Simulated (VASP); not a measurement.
# SiCl₂: constrained RPA: how the levels kept from screening move one pair's Coulomb integrals

SiCl₂, molecule in box, 3 atoms in the cell. PBE, constrained RPA for the effective Coulomb interaction; PAW potentials Cl_GW, Si_GW (PBE set).

Room added around the molecule (Å): 8; Target states: HOMO and LUMO; Empty bands asked for: 273; Cutoff of the response function (eV): 80.

## Input

INCAR.step1:
```
  ALGO = Normal
  EDIFF = 1E-7
  ENCUT = 350
  GGA = PE
  ISMEAR = -1
  LASPH = True
  LCHARG = False
  LWAVE = True
  NELM = 150
  PREC = Accurate
  SIGMA = 0.02
```

INCAR.step2, as INCAR.step1 but for:
```
- NELM = 150
+ LOPTICS = True
+ NBANDS = 282
+ NELM = 40
+ NELMIN = 12
```

INCAR.step3:
```
  ALGO = CRPA
  ENCUT = 350
  ENCUTGW = 80
  GGA = PE
  ISMEAR = -1
  LASPH = True
  LCHARG = False
  LOCALIZED_BASIS = BLOCH
  LWAVE = False
  NBANDS = 284
  NTARGET_STATES = 9 10
  PREC = Accurate
  PRECFOCK = Fast
  SIGMA = 0.02
```

INCAR.step4, as INCAR.step3 but for:
```
+ NCRPA_BANDS = 9 10
```

INCAR.step5 to INCAR.step6 change the same tag again: NCRPA_BANDS = 8 9 10 11, 7 8 9 10 11 12.

KPOINTS:
```
k-points
0
Gamma
  1 1 1
```

POSCAR:
```
SiCl2
1.0
    9.2500000000      0.0000000000      0.0000000000
    0.0000000000     11.2000000000      0.0000000000
    0.0000000000      0.0000000000      8.7600000000
Cl Si
2 1
Direct
    0.5476432400      0.6427321500      0.5433790000
    0.5673729700      0.3572678500      0.5143835600
    0.4326270300      0.4986071400      0.4566210000
```

Commands (each step's output is kept before the next begins):
```
cat potpaw_PBE.64/Cl_GW/POTCAR potpaw_PBE.64/Si_GW/POTCAR > POTCAR
cp INCAR.step1 INCAR
mpirun -np 4 vasp_std > vasp.out
cp INCAR.step2 INCAR
mpirun -np 4 vasp_std > vasp.out
cp INCAR.step3 INCAR
mpirun -np 4 vasp_std > vasp.out
rm WFULL*.tmp
cp INCAR.step4 INCAR
mpirun -np 4 vasp_std > vasp.out
rm WFULL*.tmp
cp INCAR.step5 INCAR
mpirun -np 4 vasp_std > vasp.out
rm WFULL*.tmp
cp INCAR.step6 INCAR
mpirun -np 4 vasp_std > vasp.out
```

## Result

- Smallest screened Coulomb mean in the table (eV): 6.79
- Largest (eV): 6.91

The same integrals with different levels kept from screening:

| Transitions left out of the screening | Number of target states | Screened Coulomb mean (eV) | Screened exchange between states (eV) | Bare exchange between states (eV) |
|---|---|---|---|---|
| nothing | 2 | 6.79 | 0.34 | 0.97 |
| HOMO and LUMO (bands 9 to 10) | 2 | 6.80 | 0.57 | 0.97 |
| HOMO-1 to LUMO+1 (bands 8 to 11) | 2 | 6.82 | 0.57 | 0.97 |
| HOMO-2 to LUMO+2 (bands 7 to 12) | 2 | 6.91 | 0.57 | 0.97 |

Target levels:

| Band | Energy (eV) | Occupation |
|---|---|---|
| 9 | -6.07 | 1.00 |
| 10 | -3.05 | 0.00 |

VASP 6.6.1 took 62 s on 4 cores (AMD EPYC 7R43 (Zen 3)), a shared host.
